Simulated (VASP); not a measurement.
Computed with PBEsol GGA, VASP's PBE PAW potentials (set 64) (plane waves; VASP).

VASP ran on this input.

**INCAR**
```
SYSTEM = Sb
PREC = Accurate
ENCUT = 400
EDIFF = 1E-7
NELM = 100
ALGO = Normal
LREAL = .FALSE.
LASPH = .TRUE.
ISMEAR = 0
SIGMA = 0.05
GGA = PS
LMAXMIX = 4
LWAVE = .FALSE.
LCHARG = .FALSE.
LORBIT = 11
ICHARG = 11
```

POSCAR:
```
Sb
4.7177060
  0.0000000000   0.4999999835   0.4999999835
  0.4999999835   0.0000000000   0.4999999835
  0.4999999835   0.4999999835   0.0000000000
Sb
1
direct
  0.0000000000   0.0000000000   0.0000000000
```

File KPOINTS:
```
k-points along high-symmetry lines
15
Line-mode
Reciprocal
  0.000000   0.000000   0.000000 ! GAMMA
  0.500000   0.000000   0.500000 ! X

  0.500000   0.000000   0.500000 ! X
  0.625000   0.250000   0.625000 ! U

  0.375000   0.375000   0.750000 ! K
  0.000000   0.000000   0.000000 ! GAMMA

  0.000000   0.000000   0.000000 ! GAMMA
  0.500000   0.500000   0.500000 ! L

  0.500000   0.500000   0.500000 ! L
  0.500000   0.250000   0.750000 ! W

  0.500000   0.250000   0.750000 ! W
  0.500000   0.000000   0.500000 ! X
```

POTCAR, in this order: Sb (PBE.64 set). Program: vasp_std. Read from the step before: CHGCAR.

Output of the run:

**OSZICAR**
```
       N       E                     dE             d eps       ncg     rms          rms(c)
DAV:   1     0.498314799614E+01    0.49831E+01   -0.13269E+03  1098   0.414E+02
DAV:   2    -0.426806252157E+01   -0.92512E+01   -0.86468E+01  1530   0.644E+01
DAV:   3    -0.442771141969E+01   -0.15965E+00   -0.15719E+00  1278   0.870E+00
DAV:   4    -0.442834972250E+01   -0.63830E-03   -0.63804E-03  1410   0.730E-01
DAV:   5    -0.442835334307E+01   -0.36206E-05   -0.36207E-05  1332   0.458E-02
DAV:   6    -0.442835337903E+01   -0.35960E-07   -0.37010E-07  1404   0.479E-03
   1 F= -.44283534E+01 E0= -.44264049E+01  d E =-.389692E-02
```

**OUTCAR**
```
 val. band max:        9.0508699029   @ k =   0.5000   0.0179   0.5179

 cond. band min:       9.0920712242   @ k =   0.5000   0.0000   0.5000



 k-point     1 :       0.0000    0.0000    0.0000
  band No.  band energies     occupation
      1      -4.4272      2.00000
      2      14.2165      0.00000
      3      14.2165      0.00000
      4      14.2165      0.00000
      5      18.7882      0.00000
      6      18.7883      0.00000

 k-point     2 :       0.0357    0.0000    0.0357
  band No.  band energies     occupation
      1      -4.3927      2.00000
      2      14.0584      0.00000
      3      14.0584      0.00000
      4      14.0635      0.00000
      5      18.0990      0.00000
      6      18.9791      0.00000

 k-point     3 :       0.0714    0.0000    0.0714
  band No.  band energies     occupation
      1      -4.2891      2.00000
      2      13.6449      0.00000
      3      13.6503      0.00000
      4      13.6503      0.00000
      5      17.3876      0.00000
      6      19.4837      0.00000

 k-point     4 :       0.1071    0.0000    0.1071
  band No.  band energies     occupation
      1      -4.1167      2.00000
      2      13.0411      0.00000
      3      13.1106      0.00000
      4      13.1106      0.00000
      5      16.7333      0.00000
      6      19.7112      0.00000

 k-point     5 :       0.1429    0.0000    0.1429
  band No.  band energies     occupation
      1      -3.8757      2.00000
      2      12.3161      0.00000
      3      12.5244      0.00000
      4      12.5244      0.00000
      5      16.1369      0.00000
      6      18.4815      0.00000

 k-point     6 :       0.1786    0.0000    0.1786
  band No.  band energies     occupation
      1      -3.5667      2.00000
      2      11.5041      0.00000
      3      11.9396      0.00000
      4      11.9396      0.00000
      5      15.5985      0.00000
      6      17.3332      0.00000

...
```

This cell is a metal: it holds five valence electrons, an odd number, and the run has no spin polarisation. The "val. band max" and "cond. band min" lines give only the highest filled and lowest empty states among the k-points of the path, so their difference isn't a band gap.

The density is held fixed in this step, so its total energy and stress have no physical meaning. Unless said otherwise, spin-orbit coupling is left out, though it shifts the bands of the heavy elements here.

The structure comes from a measured Sb entry (Fm-3m) of the Crystallography Open Database, whose conditions weren't checked. Antimony's stable form at ambient conditions is rhombohedral (R-3m), not this face-centred cubic one. It was relaxed first, which changed the volume by +7 %.
